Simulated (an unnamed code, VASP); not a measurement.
## BeB3: VASP beside the unnamed code

```
CELL_PARAMETERS angstrom
3.40065 0.00000 0.00000
0.00000 3.40065 0.00000
0.00000 0.00000 2.93938
ATOMIC_POSITIONS crystal
Be 0.00000 0.00000 0.00000
B 0.50000 0.50000 0.00000
B 0.00000 0.50000 0.50000
B 0.50000 0.00000 0.50000
```

Change from the starting cell: species swapped into the Ti3Cu type (P4/mmm, No. 123).

Alike in both runs: task relaxation of cell and atoms; functional PBE; k mesh 6 × 6 × 6; occupations gaussian, width 0.1 eV; no spin polarisation.

|  | VASP | unnamed code |
| --- | --- | --- |
| version | VASP 6.6.1 | unnamed code |
| potentials or method | VASP PAW PBE potentials, release 64 (Be, B) | scalar-relativistic, plane waves, PAW |
| plane-wave cutoff (eV) | 600 | 420 |
| valence electrons in the cell | 11 | 11 |

|  | VASP | unnamed code | unnamed code less VASP |
| --- | --- | --- | --- |
| gap on the k mesh at the Fermi level, each at its own relaxed structure (eV) | none | none | - |
| relaxed volume (Å³/atom) | 6.24 | 6.22 | -0.024 |
| relaxed cell length with the largest relative difference (Å) | 2.923 | 2.919 | -0.0046 |
| energy change over the relaxation (meV/atom) | -437 | -437 | +0.1 |

A gap of «none» marks a metal or a gap that the smearing closes.

Caveats: the volume moved by over 15 %.

Time and hardware:

|  | VASP | unnamed code |
| --- | --- | --- |
| wall time | not given | 4.9 s |
| run on | 1 core | 1 thread |
| processor | Intel Xeon Platinum 8488C (Sapphire Rapids) | Intel Xeon 6975P-C (Granite Rapids) |
| launch command | `mpirun -np 1 vasp_std > vasp.out` | `dft run input.yaml --threads 1 --pin off --max-ram 2048MiB --backend cpu --events-out ev --progress --plain --runs-dir out` |

Each time is that of a single run on a host shared with other jobs, which can slow it. The unnamed code's time covers its whole relaxation, of 10 steps. The unnamed code was a development build. These times show the scale of the cost.
